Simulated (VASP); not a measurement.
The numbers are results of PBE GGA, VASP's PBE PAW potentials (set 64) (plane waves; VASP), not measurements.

Input for VASP

File POSCAR:
```
Ir
1
    0.0000000000     1.8973909079     1.9361131713
    1.8973909079     0.0000000000     1.9361131713
    1.8973909079     1.8973909079     0.0000000000
Ir
1
Direct
  0.0000000000   0.0000000000   0.0000000000
```

INCAR:
```
! general
SYSTEM  = Ir
PREC    = Accurate
ENCUT   = 480
LREAL   = .FALSE.
LASPH   = .TRUE.

! electronic loop
EDIFF   = 1E-7
NELM    = 100
ALGO    = Normal
LMAXMIX = 6

! smearing
ISMEAR  = 1
SIGMA   = 0.1

! functional
GGA     = PE

! ions
ISIF    = 2

! output
LWAVE   = .FALSE.
LCHARG  = .FALSE.
```

File KPOINTS:
```
Automatic
0
G
16 16 16
0 0 0
```

POTCAR, in this order: Ir (PBE.64 set). Program: vasp_std.

The run wrote:

OSZICAR:
```
       N       E                     dE             d eps       ncg     rms          rms(c)
DAV:   1     0.411543054006E+02    0.41154E+02   -0.43132E+03  5760   0.958E+02
DAV:   2    -0.877364091594E+01   -0.49928E+02   -0.48017E+02  5624   0.203E+02
DAV:   3    -0.934714100328E+01   -0.57350E+00   -0.57262E+00  8152   0.295E+01
DAV:   4    -0.935008506233E+01   -0.29441E-02   -0.29434E-02  6968   0.152E+00
DAV:   5    -0.935010695646E+01   -0.21894E-04   -0.21894E-04  8472   0.855E-02    0.159E+01
DAV:   6    -0.890331867547E+01    0.44679E+00   -0.89382E-01  6616   0.133E+01    0.672E+00
DAV:   7    -0.881421359578E+01    0.89105E-01   -0.30275E-01  7432   0.724E+00    0.155E+00
DAV:   8    -0.880801962743E+01    0.61940E-02   -0.27124E-03  6248   0.828E-01    0.217E-01
DAV:   9    -0.880778521808E+01    0.23441E-03   -0.45098E-04  7800   0.342E-01    0.130E-02
DAV:  10    -0.880779189590E+01   -0.66778E-05   -0.44050E-06  7408   0.196E-02    0.139E-03
DAV:  11    -0.880779191043E+01   -0.14526E-07   -0.55481E-08  6648   0.281E-03
   1 F= -.88077919E+01 E0= -.88076932E+01  d E =-.296236E-03
```

### OUTCAR
```
------------------------ aborting loop because EDIFF is reached ----------------------------------------
  FORCE on cell =-STRESS in cart. coord.  units (eV):
  Direction    XX          YY          ZZ          XY          YZ          ZX
  --------------------------------------------------------------------------------------
  Total        1.6179417      1.6179417      0.9482289      0.0000000      0.0000000      0.0000000
  in kB      185.9512435    185.9512435    108.9806495      0.0000000      0.0000000      0.0000000
  external PRESSURE =     160.2943789 kB  Pullay stress =       0.0000000 kB
  volume of cell :       13.94
      direct lattice vectors                 reciprocal lattice vectors
     0.000000000  1.897390908  1.936113171    -0.263519762  0.263519762  0.258249367
     1.897390908  0.000000000  1.936113171     0.263519762 -0.263519762  0.258249367
     1.897390908  1.897390908  0.000000000     0.263519762  0.263519762 -0.258249367
 POSITION                                       TOTAL-FORCE (eV/Angst)
 -----------------------------------------------------------------------------------
      0.00000      0.00000      0.00000         0.000000     -0.000000      0.000000
 -----------------------------------------------------------------------------------
    total drift:                               -0.000000     -0.000000     -0.000000
  FREE ENERGIE OF THE ION-ELECTRON SYSTEM (eV)
  ---------------------------------------------------
  free  energy   TOTEN  =        -8.8077919104 eV

  energy  without entropy=       -8.8074956748  energy(sigma->0) =       -8.80769317
```
(Selected blocks of OUTCAR.)

### OUTCAR
```
 val. band max:       10.6592218213   @ k =   0.3125   0.1875   0.1250

 cond. band min:      10.6616290939   @ k =  -0.3750   0.1875   0.0000


 Fermi energy:        10.6596299514

 k-point     1 :       0.0000    0.0000    0.0000
  band No.  band energies     occupation
      1      -0.6152      2.00000
      2       6.5159      2.00000
      3       6.7888      2.00000
      4       6.7888      2.00000
      5       9.2650      2.00000
      6       9.6273      2.00000
      7      24.9645      0.00000
      8      30.2012      0.00000

 k-point     2 :       0.0625    0.0000    0.0000
  band No.  band energies     occupation
      1      -0.4386      2.00000
      2       6.5150      2.00000
      3       6.7709      2.00000
      4       6.8660      2.00000
      5       9.2214      2.00000
      6       9.5707      2.00000
      7      25.2721      0.00000
      8      29.6653      0.00000

 k-point     3 :       0.1250    0.0000    0.0000
  band No.  band energies     occupation
      1       0.0672      2.00000
      2       6.3501      2.00000
      3       6.8902      2.00000
      4       7.0623      2.00000
      5       9.1465      2.00000
      6       9.4517      2.00000
      7      26.0910      0.00000
      8      28.0358      0.00000

 k-point     4 :       0.1875    0.0000    0.0000
  band No.  band energies     occupation
      1       0.8168      2.00000
      2       6.1417      2.00000
      3       7.0376      2.00000
      4       7.2559      2.00000
      5       9.2080      2.00000
      6       9.4259      2.00000
      7      26.1940      0.00000
      8      27.2040      0.00000

 k-point     5 :       0.2500    0.0000    0.0000
  band No.  band energies     occupation
      1       1.6185      2.00000
      2       6.1771      2.00000
      3       7.0151      2.00000
      4       7.2798      2.00000
      5       9.5790      2.00000
      6       9.6848      2.00000
      7      24.5194      0.00000
...
```

Unless said otherwise, spin-orbit coupling is left out, though it shifts the bands of the heavy elements here.

The compound is Ir in the fcc structure. This cell was strained or had an atom moved on purpose.
